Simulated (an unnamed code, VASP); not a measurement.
## SnTeS: VASP beside the unnamed code

One calculation is typed for both programs; each brings its own data sets. How far apart do they land? The cell is taken from a series of runs on this material, whose earlier steps may have relaxed, scaled, displaced or heated it; both programs get it as it stands.

Method: plane waves, with VASP 6.6.1 beside it; PBE, in the unnamed code.

## (1) Set-up

The cell holds 3 atoms: 1 Sn, 1 S and 1 Te. Cell: a = 3.817 Å, b = 3.876 Å, c = 30.000 Å, α = 90.0°, β = 90.0°, γ = 119.5°. Vacuum lies along c.

Structure file:

```
Sn S Te
1.0
     3.81719    0.00000    0.00000
    -1.90859    3.37325    0.00000
     0.00000    0.00000   30.00000
Sn S Te
1 1 1
Direct
  0.99866 0.99732 0.33767
  0.33233 0.66466 0.38535
  0.66901 0.33801 0.27364
```

## (2) VASP: zone-centre phonons, PBE, pair 1

Second derivatives magnify differences that forces hide, and they need a tight electronic threshold.

Lines of VASP's logs that name or quote its potential files are left out.

The input, INCAR:

```
SYSTEM = SnTeS
PREC = Accurate
ENCUT = 500
EDIFF = 1E-08
NELM = 120
ISMEAR = 1
SIGMA = 0.2
LREAL = .FALSE.
ALGO = Normal
GGA = PE
NBANDS = 19
LORBIT = 11
LWAVE = .FALSE.
LCHARG = .FALSE.
ISIF = 2
IBRION = 8
LASPH = .TRUE.
GGA_COMPAT = .FALSE.
NELMDL = -8
KPAR = 2
```

The input, POSCAR:

```
SnTeS
1.0
    3.8171894170      0.0000000000      0.0000000000
   -1.9085947085      3.3732479654      0.0000000000
    0.0000000000      0.0000000000     30.0000000000
Sn S Te
1 1 1
Direct
    0.9986616340      0.9973232679      0.3376721917
    0.3323315236      0.6646630470      0.3853500248
    0.6690068426      0.3380136851      0.2736444501
```

The input, KPOINTS:

```
Automatic mesh
0
Gamma
12 12 1
0 0 0
```

Potentials, in the order of the species: Sn_d, S and Te (PBE family, release 64).

Command:

```
$ mpirun -np 2 vasp_std
```

Numbers of over 12 decimals in the logs are rounded to 6 here.

The log of the run:

```text
[banner, memory and clock lines left out]
running    2 mpi-ranks, on    1 nodes
 distrk:  each k-point on    1 cores,    2 groups
 distr:  one band on    1 cores,    1 groups

 POSCAR found type information on POSCAR SnS Te
 POSCAR found :  3 types and       3 ions
 LDA part: xc-table for (Slater+PW92), standard interpolation
 POSCAR, INCAR and KPOINTS ok, starting setup
 FFT: planning ... GRIDC
 FFT: planning ... GRID_SOFT
 FFT: planning ... GRID
 WAVECAR not read
 entering main loop
       N       E                     dE             d eps       ncg     rms          rms(c)
DAV:   1     0.169653976398E+03    0.16965E+03   -0.10188E+04  1970   0.988E+02
DAV:   2     0.793415960595E+01   -0.16172E+03   -0.15763E+03  2164   0.214E+02
DAV:   3    -0.112460235469E+02   -0.19180E+02   -0.19090E+02  2181   0.845E+01
DAV:   4    -0.118371861785E+02   -0.59116E+00   -0.58842E+00  2329   0.175E+01
DAV:   5    -0.118518222685E+02   -0.14636E-01   -0.14633E-01  2515   0.259E+00
DAV:   6    -0.118519616873E+02   -0.13942E-03   -0.13942E-03  2354   0.235E-01
DAV:   7    -0.118519679499E+02   -0.62625E-05   -0.62623E-05  2544   0.441E-02
DAV:   8    -0.118519680440E+02   -0.94149E-07   -0.94140E-07  2378   0.554E-03    0.742E+00
DAV:   9    -0.115436581226E+02    0.30831E+00   -0.13231E+00  2207   0.798E+00    0.486E+00
DAV:  10    -0.115490207311E+02   -0.53626E-02   -0.67439E-01  1864   0.437E+00    0.169E+00
DAV:  11    -0.115298529727E+02    0.19168E-01   -0.21933E-01  1902   0.218E+00    0.437E-01
DAV:  12    -0.115282298739E+02    0.16231E-02   -0.11378E-02  2009   0.829E-01    0.358E-01
DAV:  13    -0.115281553100E+02    0.74564E-04   -0.36221E-03  2114   0.282E-01    0.207E-01
DAV:  14    -0.115280760412E+02    0.79269E-04   -0.21232E-03  2115   0.235E-01    0.103E-01
[...]
DAV:  30    -0.115282612872E+02   -0.66173E-06   -0.12933E-08  1680   0.502E-04    0.120E-03
DAV:  31    -0.115282613533E+02   -0.66105E-07   -0.20442E-09  1910   0.331E-04    0.118E-03
DAV:  32    -0.115282614536E+02   -0.10024E-06   -0.33943E-10  1640   0.132E-04    0.103E-03
DAV:  33    -0.115282616131E+02   -0.15959E-06   -0.41430E-09  1718   0.316E-04    0.221E-04
DAV:  34    -0.115282616492E+02   -0.36010E-07   -0.91366E-10  1792   0.181E-04    0.153E-04
DAV:  35    -0.115282616700E+02   -0.20816E-07    0.16300E-10  1605   0.923E-05    0.196E-04
DAV:  36    -0.115282616811E+02   -0.11108E-07    0.30827E-10  1544   0.595E-05    0.204E-04
DAV:  37    -0.115282616902E+02   -0.91391E-08    0.32908E-10  1544   0.378E-05
   1 F= -.11528262E+02 E0= -.11528055E+02  d E =-.618912E-03
 Linear response reoptimize wavefunctions to high precision
DAV:   1    -0.115282616930E+02   -0.27812E-08    0.30722E-10  1653   0.474E-05
DAV:   2    -0.115282616929E+02    0.58208E-10    0.37088E-10  1253   0.180E-05
 Linear response DOF=           9
 Linear response progress:
  Degree of freedom:   1/  9
       N       E                     dE             d eps       ncg     rms          rms(c)
RMM:   1    -0.208500694662E+00   -0.20850E+00    0.69848E-01  3316   0.131E+01
RMM:   2    -0.213977177579E+00   -0.54765E-02   -0.14845E-02  5096   0.924E-01    0.874E-02
RMM:   3    -0.213897832879E+00    0.79345E-04   -0.13183E-03  5620   0.249E-01    0.475E-02
RMM:   4    -0.213641805605E+00    0.25603E-03   -0.12332E-04  5677   0.808E-02    0.203E-02
RMM:   5    -0.213534382003E+00    0.10742E-03   -0.21400E-05  5629   0.327E-02    0.545E-03
RMM:   6    -0.213539196290E+00   -0.48143E-05   -0.26981E-06  6313   0.124E-02    0.241E-03
[...]
RMM:  11    -0.239382252212E+00   -0.11062E-05   -0.63694E-09  3527   0.430E-04    0.654E-05
RMM:  12    -0.239382717954E+00   -0.46574E-06   -0.16831E-08  3339   0.312E-04    0.591E-05
RMM:  13    -0.239382573846E+00    0.14411E-06   -0.41283E-08  3354   0.214E-04    0.229E-05
RMM:  14    -0.239382267871E+00    0.30597E-06   -0.17848E-08  3401   0.144E-04    0.107E-05
RMM:  15    -0.239382233183E+00    0.34689E-07   -0.35802E-09  3541   0.707E-05    0.129E-05
RMM:  16    -0.239382393527E+00   -0.16034E-06    0.46427E-09  3545   0.444E-05    0.363E-06
RMM:  17    -0.239382397933E+00   -0.44058E-08   -0.55171E-09  3448   0.269E-05    0.245E-06
 first order change of Fermi-energy   0.12626E+01
 force on displaced ion       1 direction 3 :   0.000   0.233 -10.770
 Linear response progress:
  Degree of freedom:   4/  9
       N       E                     dE             d eps       ncg     rms          rms(c)
RMM:   1    -0.102845462729E+00   -0.10285E+00    0.37791E-02  6550   0.181E+00
RMM:   2    -0.101637225950E+00    0.12082E-02   -0.37078E-03  5107   0.360E-01    0.118E-01
RMM:   3    -0.101957126013E+00   -0.31990E-03   -0.28726E-04  5378   0.107E-01    0.549E-02
RMM:   4    -0.102283068958E+00   -0.32594E-03   -0.74562E-05  5546   0.492E-02    0.131E-02
RMM:   5    -0.102339880155E+00   -0.56811E-04   -0.53351E-06  5776   0.149E-02    0.574E-03
RMM:   6    -0.102327532355E+00    0.12348E-04   -0.64706E-07  5851   0.459E-03    0.258E-03
RMM:   7    -0.102338755752E+00   -0.11223E-04   -0.13806E-07  5591   0.196E-03    0.170E-04
RMM:   8    -0.102338294268E+00    0.46148E-06    0.40970E-07  6163   0.557E-04    0.889E-05
RMM:   9    -0.102337705046E+00    0.58922E-06    0.98124E-07  6045   0.180E-04    0.503E-05
[...]
RMM:  12    -0.102638057539E+00   -0.90357E-07    0.27398E-07  3559   0.220E-05    0.680E-06
RMM:  13    -0.102638037301E+00    0.20238E-07    0.12169E-07  3582   0.103E-05    0.217E-06
RMM:  14    -0.102638031878E+00    0.54227E-08   -0.72725E-08  3182   0.934E-06    0.168E-06
 first order change of Fermi-energy  -0.26914E-01
 force on displaced ion       2 direction 2 :  -0.000  -2.494   0.204
 Linear response progress:
  Degree of freedom:   6/  9
       N       E                     dE             d eps       ncg     rms          rms(c)
RMM:   1    -0.137630399157E+00   -0.13763E+00    0.35166E-02  3811   0.186E+00
RMM:   2    -0.135594458482E+00    0.20359E-02   -0.36916E-03  3117   0.324E-01    0.136E-01
RMM:   3    -0.135384192567E+00    0.21027E-03   -0.35343E-04  3195   0.112E-01    0.689E-02
RMM:   4    -0.135390993939E+00   -0.68014E-05   -0.12950E-04  2984   0.595E-02    0.447E-02
RMM:   5    -0.135386665322E+00    0.43286E-05   -0.33813E-05  3221   0.330E-02    0.151E-02
RMM:   6    -0.135372165473E+00    0.14500E-04   -0.33613E-06  3341   0.114E-02    0.427E-03
RMM:   7    -0.135365776905E+00    0.63886E-05   -0.73301E-07  3155   0.461E-03    0.134E-03
RMM:   8    -0.135368247083E+00   -0.24702E-05   -0.10338E-07  3266   0.181E-03    0.646E-04
RMM:   9    -0.135369586999E+00   -0.13399E-05   -0.13647E-08  3263   0.705E-04    0.205E-04
RMM:  10    -0.135369355251E+00    0.23175E-06    0.54235E-08  3321   0.394E-04    0.106E-04
RMM:  11    -0.135369484470E+00   -0.12922E-06    0.73963E-08  3330   0.215E-04    0.522E-05
RMM:  12    -0.135370259277E+00   -0.77481E-06   -0.11473E-07  3253   0.312E-04    0.413E-05
RMM:  13    -0.135370447081E+00   -0.18780E-06   -0.15914E-08  3311   0.113E-04    0.297E-05
RMM:  14    -0.135370656306E+00   -0.20923E-06   -0.57529E-08  3393   0.116E-04    0.106E-05
RMM:  15    -0.135370721292E+00   -0.64986E-07    0.21897E-08  3466   0.440E-05    0.823E-06
RMM:  16    -0.135370757612E+00   -0.36320E-07    0.17474E-08  3316   0.300E-05    0.318E-06
RMM:  17    -0.135370756571E+00    0.10405E-08   -0.14065E-08  3386   0.178E-05    0.311E-06
 first order change of Fermi-energy  -0.65191E+00
 force on displaced ion       2 direction 3 :   0.000   0.202  -8.035
 Linear response progress:
  Degree of freedom:   7/  9
       N       E                     dE             d eps       ncg     rms          rms(c)
RMM:   1    -0.418473703574E-01   -0.41847E-01    0.21815E-02  6324   0.857E-01
RMM:   2    -0.415979214003E-01    0.24945E-03   -0.17160E-03  4982   0.222E-01    0.535E-02
RMM:   3    -0.417037363948E-01   -0.10581E-03   -0.11483E-04  5543   0.653E-02    0.342E-02
RMM:   4    -0.418156128696E-01   -0.11188E-03   -0.18831E-05  5570   0.282E-02    0.798E-03
RMM:   5    -0.418419594389E-01   -0.26347E-04   -0.13609E-06  6019   0.807E-03    0.256E-03
RMM:   6    -0.418407910971E-01    0.11683E-05   -0.18328E-07  5586   0.310E-03    0.343E-04
RMM:   7    -0.418411322542E-01   -0.34116E-06    0.77800E-08  6024   0.810E-04    0.213E-04
RMM:   8    -0.418416927438E-01   -0.56049E-06    0.11716E-07  5697   0.320E-04    0.290E-05
RMM:   9    -0.418417014164E-01   -0.86726E-08    0.16086E-07  6346   0.103E-04    0.196E-05
RMM:  10    -0.418416754295E-01    0.25987E-07    0.23932E-08  5898   0.309E-05    0.958E-06
RMM:  11    -0.418416685142E-01    0.69153E-08    0.12555E-10  5851   0.165E-05    0.206E-06
 first order change of Fermi-energy  -0.29979E-04
 force on displaced ion       3 direction 1 :  -1.675   0.000  -0.001
 Linear response progress:
  Degree of freedom:   8/  9
       N       E                     dE             d eps       ncg     rms          rms(c)
RMM:   1    -0.423431172899E-01   -0.42343E-01    0.23514E-02  3677   0.869E-01
RMM:   2    -0.421304492597E-01    0.21267E-03   -0.17438E-03  2904   0.223E-01    0.549E-02
RMM:   3    -0.422371290588E-01   -0.10668E-03   -0.11292E-04  3207   0.651E-02    0.355E-02
RMM:   4    -0.423585346180E-01   -0.12141E-03   -0.19991E-05  3245   0.294E-02    0.764E-03
RMM:   5    -0.423826797362E-01   -0.24145E-04   -0.13099E-06  3502   0.785E-03    0.276E-03
RMM:   6    -0.423828221029E-01   -0.14237E-06   -0.12360E-07  3238   0.307E-03    0.445E-04
RMM:   7    -0.423830204543E-01   -0.19835E-06   -0.26805E-08  3416   0.847E-04    0.259E-04
RMM:   8    -0.423833374277E-01   -0.31697E-06    0.59025E-08  3330   0.315E-04    0.111E-04
RMM:   9    -0.423836653868E-01   -0.32796E-06    0.14276E-07  3381   0.179E-04    0.246E-05
RMM:  10    -0.423836257139E-01    0.39673E-07    0.13389E-07  3513   0.502E-05    0.131E-05
RMM:  11    -0.423836307888E-01   -0.50749E-08   -0.50188E-08  3364   0.256E-05    0.402E-06
 first order change of Fermi-energy   0.66854E-01
 force on displaced ion       3 direction 2 :  -0.000  -1.839  -0.003
 Linear response progress:
  Degree of freedom:   9/  9
       N       E                     dE             d eps       ncg     rms          rms(c)
RMM:   1    -0.779809820554E-01   -0.77981E-01    0.42021E-02  3727   0.102E+00
RMM:   2    -0.775065705514E-01    0.47441E-03   -0.19017E-03  3088   0.219E-01    0.920E-02
RMM:   3    -0.774331833620E-01    0.73387E-04   -0.16531E-04  3054   0.735E-02    0.636E-02
RMM:   4    -0.775541152846E-01   -0.12093E-03   -0.53432E-05  2997   0.399E-02    0.302E-02
RMM:   5    -0.775303332073E-01    0.23782E-04   -0.10884E-05  3207   0.192E-02    0.121E-02
RMM:   6    -0.775279255991E-01    0.24076E-05   -0.11730E-06  3014   0.722E-03    0.768E-03
RMM:   7    -0.775223260468E-01    0.55996E-05   -0.42801E-07  3223   0.409E-03    0.146E-03
RMM:   8    -0.775249883269E-01   -0.26623E-05   -0.43015E-08  3193   0.139E-03    0.551E-04
RMM:   9    -0.775268226880E-01   -0.18344E-05   -0.38065E-08  3178   0.685E-04    0.152E-04
RMM:  10    -0.775274075521E-01   -0.58486E-06    0.30758E-08  3410   0.278E-04    0.780E-05
RMM:  11    -0.775280128453E-01   -0.60529E-06   -0.24540E-08  3060   0.306E-04    0.647E-05
RMM:  12    -0.775282050975E-01   -0.19225E-06   -0.32078E-07  3440   0.141E-04    0.295E-05
RMM:  13    -0.775286084133E-01   -0.40332E-06   -0.19954E-07  3191   0.157E-04    0.223E-05
RMM:  14    -0.775286538049E-01   -0.45392E-07    0.83453E-08  3429   0.476E-05    0.150E-05
RMM:  15    -0.775286973045E-01   -0.43500E-07    0.17375E-08  3290   0.411E-05    0.895E-06
RMM:  16    -0.775286976361E-01   -0.33164E-09    0.67889E-09  3275   0.351E-05    0.856E-06
 first order change of Fermi-energy  -0.61152E+00
 force on displaced ion       3 direction 3 :   0.000  -0.001  -4.735
 Linear response finished
```

OUTCAR, selected parts (step 2):

```text
ion  position               nearest neighbor table
   1  0.999  0.997  0.338-   2 2.64   2 2.64   2 2.67   3 2.94   3 2.94   3 2.94
   2  0.332  0.665  0.385-   1 2.64   1 2.64   1 2.67
   3  0.669  0.338  0.274-   1 2.94   1 2.94   1 2.94

  LATTYP: Found a base centered orthorhombic cell.
 ALAT       =     3.8171894170
 B/A-ratio  =     1.7673987832
 C/A-ratio  =     7.8591855742

 Subroutine GETGRP returns: Found  2 space group operations
 (whereof  2 operations were pure point group operations)

The static configuration has the point symmetry C_1h.

 Found     43 irreducible k-points:

   k-points           NKPTS =     43   k-points in BZ     NKDIM =     43   number of bands    NBANDS=     19

   dimension x,y,z NGX =    28 NGY =   28 NGZ =  224
   dimension x,y,z NGXF=    56 NGYF=   56 NGZF=  448

   ENCUT  =  500.0 eV  36.75 Ry    6.06 a.u.   6.96  7.07 54.70*2*pi/ulx,y,z

   NELECT =      26.0000    total number of electrons

 k-points in reciprocal lattice and weights: Automatic mesh
   0.00000000  0.00000000  0.00000000       0.007
   0.08333333 -0.00000000  0.00000000       0.028
   0.16666667  0.00000000  0.00000000       0.028
   0.25000000 -0.00000000  0.00000000       0.028
   0.33333333  0.00000000  0.00000000       0.028
   0.41666667 -0.00000000  0.00000000       0.028
   0.50000000 -0.00000000  0.00000000       0.014
   0.00000000  0.08333333  0.00000000       0.014
   0.08333333  0.08333333  0.00000000       0.028
[...]
0.16666667  0.41666667  0.00000000       0.014
   0.00000000  0.50000000  0.00000000       0.007

 average (electrostatic) potential at core
       1-110.2393       2 -94.4409       3 -96.9447

  Total        0.6047893      0.3649273      0.0008308      0.0000000      0.0034950      0.0000000
  in kB        2.5084271      1.5135742      0.0034459      0.0000000      0.0144958      0.0000000
  external PRESSURE =       1.3418157 kB  Pullay stress =       0.0000000 kB

  energy-cutoff  :      500.00
  volume of cell :      386.29
      direct lattice vectors                 reciprocal lattice vectors
     3.817189417  0.000000000  0.000000000     0.261972852  0.148225095  0.000000000
    -1.908594708  3.373247965  0.000000000     0.000000000  0.296450190  0.000000000
     0.000000000  0.000000000 30.000000000     0.000000000  0.000000000  0.033333333

 POSITION                                       TOTAL-FORCE (eV/Angst)
 -----------------------------------------------------------------------------------
      1.90859      3.36422     10.13017         0.000000     -0.001662     -0.000722
      0.00000      2.24207     11.56050         0.000000      0.001877      0.006377
      1.90859      1.14020      8.20933        -0.000000     -0.000214     -0.005654
 -----------------------------------------------------------------------------------
    total drift:                               -0.000000      0.000547     -0.001147

 Eigenvectors and eigenvalues of the dynamical matrix
 ----------------------------------------------------

   1 f  =    8.708507 THz    54.717166 2PiTHz  290.484542 cm-1    36.015477 meV
             X         Y         Z           dx          dy          dz
      1.908595  3.364219 10.130166     0.000000    0.016514   -0.461593
      0.000000  2.242073 11.560501     0.000000   -0.034665    0.886259
      1.908595  1.140204  8.209334    -0.000000    0.001122    0.001507

   2 f  =    5.095339 THz    32.014959 2PiTHz  169.962214 cm-1    21.072619 meV
             X         Y         Z           dx          dy          dz
      1.908595  3.364219 10.130166     0.457801    0.000000   -0.000000
      0.000000  2.242073 11.560501    -0.889038    0.000000    0.000000
      1.908595  1.140204  8.209334     0.005495    0.000000   -0.000000

   3 f  =    4.776331 THz    30.010572 2PiTHz  159.321251 cm-1    19.753309 meV
             X         Y         Z           dx          dy          dz
      1.908595  3.364219 10.130166     0.000000   -0.434354    0.011856
      0.000000  2.242073 11.560501     0.000000    0.897982    0.049495
      1.908595  1.140204  8.209334    -0.000000   -0.031824   -0.036912

   4 f  =    4.088046 THz    25.685952 2PiTHz  136.362546 cm-1    16.906793 meV
             X         Y         Z           dx          dy          dz
      1.908595  3.364219 10.130166    -0.000000    0.021689    0.599750
      0.000000  2.242073 11.560501    -0.000000   -0.044767    0.311463
      1.908595  1.140204  8.209334     0.000000    0.001606   -0.735400

   5 f  =    2.544347 THz    15.986606 2PiTHz   84.870294 cm-1    10.522571 meV
             X         Y         Z           dx          dy          dz
      1.908595  3.364219 10.130166    -0.000000    0.620137    0.000619
      0.000000  2.242073 11.560501    -0.000000    0.273905    0.000410
      1.908595  1.140204  8.209334     0.000000   -0.735123    0.000689

   6 f  =    2.440040 THz    15.331222 2PiTHz   81.390968 cm-1    10.091189 meV
             X         Y         Z           dx          dy          dz
      1.908595  3.364219 10.130166     0.605672    0.000000   -0.000000
      0.000000  2.242073 11.560501     0.307348    0.000000    0.000000
      1.908595  1.140204  8.209334    -0.733961   -0.000000   -0.000000

   7 f/i=    0.002825 THz     0.017753 2PiTHz    0.094247 cm-1     0.011685 meV
             X         Y         Z           dx          dy          dz
      1.908595  3.364219 10.130166     0.000000   -0.651381   -0.040660
      0.000000  2.242073 11.560501     0.000000   -0.339049   -0.021373
      1.908595  1.140204  8.209334     0.000000   -0.675909   -0.042261

   8 f/i=    0.005204 THz     0.032699 2PiTHz    0.173595 cm-1     0.021523 meV
             X         Y         Z           dx          dy          dz
      1.908595  3.364219 10.130166    -0.000000    0.041555   -0.652256
      0.000000  2.242073 11.560501    -0.000000    0.021087   -0.338570
      1.908595  1.140204  8.209334    -0.000000    0.041542   -0.675304

   9 f/i=    0.008570 THz     0.053847 2PiTHz    0.285865 cm-1     0.035443 meV
             X         Y         Z           dx          dy          dz
      1.908595  3.364219 10.130166     0.650830    0.000000   -0.000000
      0.000000  2.242073 11.560501     0.339336    0.000000   -0.000000
      1.908595  1.140204  8.209334     0.679169    0.000000   -0.000000

 ELASTIC MODULI CONTR FROM IONIC RELAXATION (kBar)
 Direction    XX          YY          ZZ          XY          YZ          ZX
 --------------------------------------------------------------------------------
 XX         -57.5719    -31.6470    -81.4380      0.0000     12.0503     -0.0000
 YY         -31.6470    -56.2306    -81.1224     -0.0000     -8.2641      0.0000
 ZZ         -81.4380    -81.1224   -161.3623     -0.0000      1.2460      0.0000
 XY           0.0000     -0.0000     -0.0000     -1.1308     -0.0000      4.5725
 YZ          12.0503     -8.2641      1.2460     -0.0000    -27.0653      0.0000
 ZX          -0.0000      0.0000      0.0000      4.5725      0.0000    -70.8127
 --------------------------------------------------------------------------------
```

[end of part 1 of 2]

[Lines on the potential files, build, host, timing and source positions are cut from VASP's logs without a mark.]

[Logs are printed without paths, hosts, clocks, repeated set-up lines and the standing remarks that a program may print on its own settings, such as how far it seeks lower states.]

[Hosts, paths, dates, database ids (printed as entryN), source tags and the programs' standing remarks are cut or masked in the printed files.]

[VASP runs that did not converge can be left out without a line of their own.]
